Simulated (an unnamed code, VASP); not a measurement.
# Cross-check of TiTe2 between VASP and the unnamed code

One calculation is typed for both programs; each brings its own data sets. How far apart do they land? The cell is taken from a series of runs on this material, whose earlier steps may have relaxed, scaled, displaced or heated it; both programs get it as it stands.

Program: the unnamed code. Level of theory: plane waves, with VASP 6.6.1 beside it; LDA. Results are calculated unless marked as measured.

**1. Starting point**

The cell holds 3 atoms: 1 Ti and 2 Te. Its edges and angles: a = 3.730 Å, b = 3.730 Å, c = 20.000 Å, α = 90.0°, β = 90.0°, γ = 120.0°. Vacuum lies along c.

Coordinates:

```xyz
3
Lattice="3.7300 0.0000 0.0000 -1.8650 3.2303 0.0000 0.0000 0.0000 20.0000" Properties=species:S:1:pos:R:3
Ti    0.0000    2.1535   10.0000
Te    1.8650    1.0768   11.8000
Te    1.8650    1.0768    8.2000
```

**2. VASP: single point, LDA**

With cell and atoms fixed, the geometry can't cause a difference; cores, projectors, grids and the points listed under the comparison can.

Lines of VASP's logs that name or quote its potential files are left out.

The input, INCAR:

```
SYSTEM = TiTe2
PREC = Accurate
ENCUT = 400
EDIFF = 1E-06
NELM = 120
ISMEAR = 0
SIGMA = 0.1
LREAL = .FALSE.
ALGO = Normal
GGA = PW92
NBANDS = 18
LASPH = .TRUE.
LORBIT = 11
LWAVE = .FALSE.
LCHARG = .FALSE.
ISIF = 2
LDIPOL = .TRUE.
IDIPOL = 3
DIPOL = 0.5 0.5 0.5
LVHAR = .TRUE.
GGA_COMPAT = .FALSE.
NELMDL = -8
```

The input, POSCAR:

```
TiTe2
1.0
    3.7300000000      0.0000000000      0.0000000000
   -1.8650000000      3.2302700000      0.0000000000
    0.0000000000      0.0000000000     20.0000000000
Ti Te
1 2
Direct
    0.3333330000      0.6666670000      0.5000000000
    0.6666663333      0.3333336667      0.5900000000
    0.6666663333      0.3333336667      0.4100000000
```

The input, KPOINTS:

```
Automatic mesh
0
Gamma
6 6 1
0 0 0
```

The projector-augmented-wave data sets are Ti_sv and Te (LDA family, release 64).

Started as:

```bash
$ mpirun -np 1 vasp_std
```

Numbers of over 12 decimals in the logs are rounded to 6 here.

The program printed:

```text
[banner, memory and clock lines left out]
running    1 mpi-ranks, on    1 nodes
 distrk:  each k-point on    1 cores,    1 groups
 distr:  one band on    1 cores,    1 groups

 POSCAR found type information on POSCAR TiTe
 POSCAR found :  2 types and       3 ions
|                                                                             |
|               ----> ADVICE to this user running VASP <----                  |
|                                                                             |
|     You enforced a specific xc type in the INCAR file but a different       |
|     [... a line on the potential file left out ...]
|     I HOPE YOU KNOW WHAT YOU ARE DOING!                                     |
|                                                                             |

 LDA part: xc-table for (Slater(with rela. corr.)+PW92), standard interpolation
 POSCAR, INCAR and KPOINTS ok, starting setup
 FFT: planning ... GRIDC
 FFT: planning ... GRID_SOFT
 FFT: planning ... GRID
 WAVECAR not read
 entering main loop
       N       E                     dE             d eps       ncg     rms          rms(c)
DAV:   1     0.129012140890E+03    0.12901E+03   -0.96562E+03   308   0.861E+02
DAV:   2    -0.330928614951E+01   -0.13232E+03   -0.13059E+03   338   0.224E+02
DAV:   3    -0.190094858298E+02   -0.15700E+02   -0.15585E+02   448   0.661E+01
DAV:   4    -0.199662817953E+02   -0.95680E+00   -0.94961E+00   340   0.155E+01
DAV:   5    -0.200544370505E+02   -0.88155E-01   -0.88123E-01   390   0.376E+00
DAV:   6    -0.200550711321E+02   -0.63408E-03   -0.63406E-03   356   0.398E-01
DAV:   7    -0.200550953192E+02   -0.24187E-04   -0.24186E-04   390   0.651E-02
DAV:   8    -0.200550954880E+02   -0.16886E-06   -0.16897E-06   338   0.642E-03    0.119E+01
DAV:   9    -0.208129331834E+02   -0.75784E+00   -0.44147E+01   296   0.398E+01    0.177E+01
DAV:  10    -0.181821945661E+02    0.26307E+01   -0.49222E+01   342   0.392E+01    0.647E+00
DAV:  11    -0.177360702030E+02    0.44612E+00   -0.14217E+00   292   0.802E+00    0.292E+00
DAV:  12    -0.176349436997E+02    0.10113E+00   -0.10156E+00   356   0.646E+00    0.155E+00
DAV:  13    -0.176316802511E+02    0.32634E-02   -0.29351E-01   290   0.419E+00    0.103E+00
DAV:  14    -0.176202485403E+02    0.11432E-01   -0.75728E-02   282   0.203E+00    0.282E-01
[...]
DAV:  21    -0.176207076144E+02   -0.37066E-04   -0.47354E-06   262   0.903E-03    0.115E-02
DAV:  22    -0.176207177275E+02   -0.10113E-04   -0.34733E-06   258   0.120E-02    0.312E-03
DAV:  23    -0.176207248770E+02   -0.71494E-05   -0.10442E-06   236   0.489E-03    0.501E-03
DAV:  24    -0.176207287235E+02   -0.38466E-05   -0.93352E-07   246   0.455E-03    0.684E-03
DAV:  25    -0.176207344339E+02   -0.57104E-05   -0.36925E-07   204   0.382E-03    0.283E-03
DAV:  26    -0.176207378525E+02   -0.34186E-05   -0.24976E-07   202   0.230E-03    0.940E-04
DAV:  27    -0.176207398894E+02   -0.20369E-05   -0.93298E-08   172   0.108E-03    0.124E-03
DAV:  28    -0.176207403788E+02   -0.48937E-06   -0.21848E-08   142   0.810E-04
   1 F= -.17620740E+02 E0= -.17616423E+02  d E =-.863469E-02
```

OUTCAR, selected parts (step 2):

```text
ion  position               nearest neighbor table
   1  0.333  0.667  0.500-   2 2.81   3 2.81   2 2.81   3 2.81   2 2.81   3 2.81
   2  0.667  0.333  0.590-   1 2.81   1 2.81   1 2.81   3 3.60
   3  0.667  0.333  0.410-   1 2.81   1 2.81   1 2.81   2 3.60

  LATTYP: Found a hexagonal cell.
 ALAT       =     3.7300000000
 C/A-ratio  =     5.3619302949

 Subroutine GETGRP returns: Found 12 space group operations
 (whereof 12 operations were pure point group operations)

The static configuration has the point symmetry D_3h.

 Found      7 irreducible k-points:

   k-points           NKPTS =      7   k-points in BZ     NKDIM =      7   number of bands    NBANDS=     18

   dimension x,y,z NGX =    24 NGY =   24 NGZ =  140
   dimension x,y,z NGXF=    48 NGYF=   48 NGZF=  280

   ENCUT  =  400.0 eV  29.40 Ry    5.42 a.u.   6.08  6.08 32.61*2*pi/ulx,y,z

   NELECT =      24.0000    total number of electrons

 k-points in reciprocal lattice and weights: Automatic mesh
   0.00000000  0.00000000  0.00000000       0.028
   0.16666667  0.00000000  0.00000000       0.167
   0.33333333  0.00000000  0.00000000       0.167
   0.50000000  0.00000000  0.00000000       0.083
   0.16666667  0.16666667  0.00000000       0.167
   0.33333333  0.16666667  0.00000000       0.333
   0.33333333  0.33333333  0.00000000       0.056

 dipolmoment           0.000000      0.000000     -0.000000 electrons x Angstroem

 average (electrostatic) potential at core
       1 -82.6912       2 -95.9420       3 -95.9420

 E-fermi :  -1.5465

 k-point     1 :       0.0000    0.0000    0.0000
  band No.  band energies     occupation
    ...
      8      -2.6168      2.00000
      9      -2.3002      2.00000
     10      -2.3002      2.00000
     11      -1.5601      1.15193
     12      -1.5601      1.15185
     13      -0.8541      0.00000
     14       1.2300      0.00000
     15       1.2300      0.00000
     16       1.3376      0.00000
     17       1.3376      0.00000
    ...

 k-point     2 :       0.1667    0.0000    0.0000
  band No.  band energies     occupation
    ...
      8      -3.2259      2.00000
      9      -2.8411      2.00000
     10      -2.1792      2.00000
     11      -2.0043      2.00000
     12      -1.9477      2.00000
     13      -0.9977      0.00000
     14       0.4819      0.00000
     15       0.6099      0.00000
     16       0.8510      0.00000
     17       1.4232      0.00000
    ...

 k-point     3 :       0.3333    0.0000    0.0000
  band No.  band energies     occupation
    ...
      8      -4.4921      2.00000
      9      -4.2688      2.00000
     10      -2.5498      2.00000
     11      -2.2929      2.00000
     12      -1.9587      2.00000
     13      -1.4304      0.10055
     14       0.2103      0.00000
     15       0.2367      0.00000
     16       0.9818      0.00000
     17       1.6344      0.00000
    ...

  Total       -2.1620175     -2.1620112     -2.1358709      0.0000000     -0.0000000      0.0000000
  in kB      -14.3744801    -14.3744377    -14.2006402      0.0000000     -0.0000000      0.0000000
  external PRESSURE =     -14.3165193 kB  Pullay stress =       0.0000000 kB

  energy-cutoff  :      400.00
  volume of cell :      240.98
      direct lattice vectors                 reciprocal lattice vectors
     3.730000000  0.000000000  0.000000000     0.268096515  0.154785823  0.000000000
    -1.865000000  3.230270000  0.000000000     0.000000000  0.309571646  0.000000000
     0.000000000  0.000000000 20.000000000     0.000000000  0.000000000  0.050000000

 POSITION                                       TOTAL-FORCE (eV/Angst)
 -----------------------------------------------------------------------------------
     -0.00000      2.15351     10.00000        -0.000000      0.000000      0.000000
      1.86500      1.07676     11.80000         0.000000     -0.000000     -0.574584
      1.86500      1.07676      8.20000         0.000000     -0.000000      0.574584
 -----------------------------------------------------------------------------------
    total drift:                                0.004638     -0.002735      0.000000

  FREE ENERGIE OF THE ION-ELECTRON SYSTEM (eV)
  ---------------------------------------------------
  free  energy   TOTEN  =       -17.6207403788 eV

  energy  without entropy=      -17.6121056921  energy(sigma->0) =      -17.61642304

 vacuum level on the upper side and lower side of the slab         3.952         3.952

 total charge
# of ion       s       p       d       tot
------------------------------------------
    1        2.161   6.109   1.889  10.159
    2        1.389   2.000   0.034   3.423
    3        1.389   2.000   0.034   3.423
--------------------------------------------------
tot          4.939  10.109   1.957  17.004

[... 3 further parts left out ...]
```

The gap is under twice the smearing width, so the edge states are partly filled and the run can't tell a small gap from a semimetal.

**3. The unnamed code: single point, LDA**

The unnamed code runs on its default PAW (the set named soft_2) files.

The same cell, functional (in two slightly different forms), mesh and smearing now go to the unnamed code, which takes its cutoff from its data sets.

The input, input.yaml:

```yaml
crystal:
  lattice:
    - [3.73, 0.0, 0.0]
    - [-1.865, 3.23027, 0.0]
    - [0.0, 0.0, 20.0]
  atoms:
    - { symbol: Ti, position: [0.333333, 0.666667, 0.5] }
    - { symbol: Te, position: [0.666667, 0.333333, 0.59] }
    - { symbol: Te, position: [0.666667, 0.333333, 0.41] }
  periodic: [true, true, false]
kpoints:
  mp_grid: { grid: [6, 6, 1] }
hamiltonian:
  xc: lda
scf:
  occupations: { method: gaussian, width: 0.1 }
output:
  forces: true
  stress: true
  eigenvalues: true
```

Started as:

```bash
$ dft run input.yaml --threads 8 --pin off --max-ram 14336MiB --backend cpu --events-out ev --progress --plain --runs-dir out
```

The program printed:

```text
Warning: crystal.periodic: the lattice vector that does not repeat stood 0.000° off the slab's normal, 20.000 Å along it as the deck builds it. The run solves the slab on a vector along the normal, 31.000 Å long, with every atom where it was (on the deck's vector they left 16.40 Å outside them, and the widest stretch free of ions among them is 1.80 Å). A fractional position that the run reports is one of the run's ce [...]
Warning: the atoms were moved onto the symmetric positions of the space group found under crystal.symmetry.tolerance 1.0e-5 (fractional; no operation is sought that the atoms, as they stand in a round, miss by more than twice it, and no atom is moved by as much as it), and the run uses the moved positions. Before a round's move an operation carried an atom to 4.97e-6 Å from where it should land, the largest such dist [...]
crystal.periodic: the lattice vector that does not repeat stood 0.000° off the slab's normal, 20.000 Å along it as the deck builds it. The run solves the slab on a vector along the normal, 31.000 Å long, with every atom where it was (on the deck's vector they left 16.40 Å outside them, and the widest stretch free of ions among them is 1.80 Å). A fractional position that the run reports is one of the run's cell, which [...]
Engine: dft, aarch64-unknown-linux-gnu
Pseudopotentials: kind: paw
Pseudopotential: Ti, paw, valence charge 12, recommended cutoff 420 eV (normal), Ti.paw
Pseudopotential: Te, paw, valence charge 16, recommended cutoff 420 eV (normal), Te.paw
Functional definition: SPW92
  exchange = slater_x
  correlation = pw_c
Crystal: 3 atoms, lattice volume = 373.516 Å³
Basis set: ecut = 420 eV, 7363 PW (Γ)
Bands: 27, of which v1, the nominal top of the filled ones, is band 22 counted from 1 (21 counted from 0)
Symmetry: 12 space group operations
Space group: P-6m2 (ITA 187), of the structure as read, at distance tolerance 7.2e-5 Å
k-points: 7 of 36 (time reversal used)
Non-local potential: Ti, projectors of the file, l = 0: 3, l = 1: 2, l = 2: 3, l = 3: 1
Non-local potential: Te, projectors of the file, l = 0: 2, l = 1: 2, l = 2: 2, l = 3: 2
PAW form: soft (Blöchl's): semilocal exchange-correlation on the pseudo side does not see the compensation charge
PAW frozen core: Ti, regenerated for the run's functional, and the local potential with it (the file was generated under x = pbe(κ = 0.804, μ = 0.219515), c = pbe(β = 0.066725))
PAW frozen core: Te, regenerated for the run's functional, and the local potential with it (the file was generated under x = pbe(κ = 0.804, μ = 0.219515), c = pbe(β = 0.066725))
PAW one-centre angular grid: Ti, 590 points (default); XC on 64 Gauss nodes
PAW one-centre angular grid: Te, 590 points (default); XC on 64 Gauss nodes
Initial density: superposition of atomic densities (neutral atoms: chi_scale 0, normalization atom), corrected by the library's trained network
Initial wavefunctions: pseudopotential atomic-orbital guess
Functional: x = slater, c = lda
SCF iter   1: F=—  HF=-16106.204434 eV  |F-HF|=—  |Δ(HF+E_count)|=         —  Δρ=4.44e-3  dr2=1.34e-1  ethr=1.77e-3  ⟨swp⟩=12.0  Hψ=1214  notcnv=0
preconditioner: auto → LDOS  [insulator: Δε(μ)=0.140 eV  Ē_g=6.080 eV  σ=0.100 eV  W_gap=0.66  n_scr=18 (ndim 8)  ℏωp=7.7 eV  f_vac=0.752  D(μ)=1.17/eV (n_scr^D=6)  ε∞_Penn≈2.6  β→1.0]
SCF iter   2: F=—  HF=-16106.219476 eV  |F-HF|=—  |Δ(HF+E_count)|=   1.50e-2  Δρ=5.70e-3  dr2=3.70e-1  ethr=3.05e-4  ⟨swp⟩=3.0  Hψ=386  notcnv=0  defer=3  recentre
SCF iter   3: F=—  HF=-16106.190126 eV  |F-HF|=—  |Δ(HF+E_count)|=   2.93e-2  Δρ=1.81e-3  dr2=3.09e-2  ethr=3.05e-4  ⟨swp⟩=2.6  Hψ=275  notcnv=0  defer=3
SCF iter   4: F=—  HF=-16106.187407 eV  |F-HF|=—  |Δ(HF+E_count)|=   2.72e-3  Δρ=2.37e-4  dr2=9.09e-4  ethr=7.03e-5  ⟨swp⟩=2.7  Hψ=284  notcnv=0  defer=3
SCF iter   5: F=—  HF=-16106.187244 eV  |F-HF|=—  |Δ(HF+E_count)|=   1.63e-4  Δρ=9.54e-5  dr2=4.34e-5  ethr=2.07e-6  ⟨swp⟩=3.4  Hψ=341  notcnv=0  defer=3
SCF iter   6: F=—  HF=-16106.187305 eV  |F-HF|=—  |Δ(HF+E_count)|=   6.10e-5  Δρ=2.02e-5  dr2=2.05e-6  ethr=9.87e-8  ⟨swp⟩=2.9  Hψ=331  notcnv=0  defer=3
SCF iter   7: F=—  HF=-16106.187305 eV  |F-HF|=—  |Δ(HF+E_count)|=   1.80e-7  Δρ=5.66e-6  dr2=4.08e-7  ethr=4.66e-9  ⟨swp⟩=3.6  Hψ=429  notcnv=0  defer=3
SCF iter   8: F=-16106.187305 eV  HF=-16106.187305 eV  |F-HF|=1.06e-8  |Δ(HF+E_count)|=   2.85e-8  Δρ=1.11e-6  dr2=9.13e-9  ethr=2.27e-10  ⟨swp⟩=12.3  Hψ=1073  notcnv=0
SCF 1 converged in 8 iterations: F = -16106.187305 eV  dr2 = 9.13e-9
  greatest PAW one-centre occupation: 0.999 electrons in one spin orbital (limit 2), on the Te atom at site 1 (counted from 0), in its partial waves of l = 2
SCF converged after 8 iterations
Free energy (F): -16106.187305 eV
Harris-Foulkes:  -16106.187305 eV  (|F-HF|=1.06e-8)
Internal energy: -16106.178739 eV  (E = F + TS)
E sigma→0 (E₀):  -16106.183022 eV
Entropy (-TS):   -0.008566 eV (-2.855 meV/atom)
Fermi energy:    -5.485346 eV
--- Per-component energies (eV) ---
  E_band       = -1336.815609
  E_kinetic    = 634.472009
  E_local      = -88993.981830  (includes V_loc(G=0)·N_el)
  E_nonlocal   = -596.782400
  E_hartree    = 44443.621287
  E_xc         = -343.749223
  E_vxc        = -330.579245  (∫ρ·V_xc dr)
  E_paw        = -10019.378646  (= ΣΔE_a)
  E_vpaw       = -937.198751  (= ΣTr[D̂ρ^β])
  E_aug_tail   = -0.000278  (compensation charges beyond the density's cutoff)
  E_ewald      = 38767.937070
  E_core_change = 1.683273  (= ΣΔE_core)
  E_smearing   = -0.008566  (= −TS)
  E_closure    = 0.000000  (closes the sum)
  Σ components = -16106.187305   (vs F -16106.187305, Δ=0.00e0)
--- Forces (eV/Å), atoms counted from 1 ---
  atom   1  Ti     0.00000000     0.00000000     0.00000000
  atom   2  Te     0.00000000    -0.00000000    -0.60610023
  atom   3  Te    -0.00000000    -0.00000000     0.60610023
  max |Σ_I F_I| component: 1.11e-16 eV/Å
--- 2D stress c σ (N/m, compression-positive) ---
       -2.857337       0.000000       0.000000
       -0.000000      -2.857337      -0.000000
        0.000000       0.000000       0.000000
  P = ½ c Tr σ = -2.8573 N/m
--- Band table (eV; the first three rows and the last of 7) ---
  k-point 0: bands = [... 18 lower, -6.2363, -6.2363, -5.4999, -5.4999, -4.7958, -2.7184, -2.7184, -2.6125, ... 1 higher]
  k-point 1: bands = [... 18 lower, -6.7843, -6.1164, -5.9550, -5.8878, -4.9388, -3.4622, -3.3347, -3.0944, ... 1 higher]
  k-point 2: bands = [... 18 lower, -8.2105, -6.4898, -6.2462, -5.8994, -5.3684, -3.7281, -3.7031, -2.9602, ... 1 higher]
  k-point 6: bands = [... 18 lower, -8.6733, -7.8944, -7.8474, -6.2383, -4.7500, -4.0975, -3.2751, -3.2568, ... 1 higher]
```

Run time: 1.3 s. Hardware: 8 threads of Arm Neoverse V1, shared host.

In the SCF lines HF is the Harris–Foulkes energy and dr2 the Hartree energy of the density residual, in eV; the loop may stop once dr2 is under the threshold and the program's other checks hold. Hψ counts applications of the Hamiltonian.

**4. Differences**

Known differences besides the potentials themselves: the unnamed code cuts the interaction across the vacuum, VASP repeats the sheet with a dipole correction (LDIPOL); the data sets hold 44 valence electrons in the unnamed code (on its default PAW (the set named soft_2) files) and 24 in VASP; the cutoff is 420 eV in the unnamed code and 400 eV in VASP; VASP's log shows a relativistic correction to its local exchange, the unnamed code's none. Total energies have different zeros and are not compared.

Forces (eV/Å; atoms numbered as in POSCAR):

| atom | unnamed code x, y, z | VASP x, y, z |
| --- | --- | --- |
| Ti1 | 0.000, 0.000, 0.000 | 0.000, 0.000, 0.000 |
| Te2 | 0.000, 0.000, -0.606 | 0.000, 0.000, -0.575 |
| Te3 | 0.000, 0.000, 0.606 | 0.000, 0.000, 0.575 |

The forces differ by 15 meV/Å r.m.s., which is 5.5 % of the r.m.s. force of 0.271 eV/Å (both taken over all components). Where the cell holds vacuum, a pressure given here is an average over it and none of the material.

**5. Further runs**

Further runs change the set-up of one program: the unnamed code's method, potentials or start, or VASP's data sets, cutoff or form of LDA. The table gives that difference for each run.

| run | r.m.s. force difference (meV/Å) |
| --- | --- |
| as above | 15 |
| VASP with the data sets Ti and Te_sv_GW and a cutoff of 520 eV | 19 |

**6. Outcome**

- r.m.s. force difference (single point, LDA): 5.5 % of the r.m.s. force

**Reading.** The r.m.s. force difference is 5.5 % of the r.m.s. force (single point, LDA), beyond the 3 % picked in this series as the mark of a large difference. The data sets hold unlike numbers of valence electrons (44 in the unnamed code and 24 in VASP), so part of the differences may come from the potentials. Single point, LDA, VASP with the data sets Ti and Te_sv_GW and a cutoff of 520 eV: r.m.s. force difference goes from 15 to 19 meV/Å. Such differences can come from data sets, numerical settings and the points named under the comparisons, not from the functional's error against experiment.

[Lines on the potential files, build, host, timing and source positions are cut from VASP's logs without a mark.]

[Logs are printed without paths, hosts, clocks, repeated set-up lines and the standing remarks that a program may print on its own settings, such as how far it seeks lower states.]

[Hosts, paths, dates, database ids (printed as entryN), source tags and the programs' standing remarks are cut or masked in the printed files.]

[VASP runs that did not converge can be left out without a line of their own.]
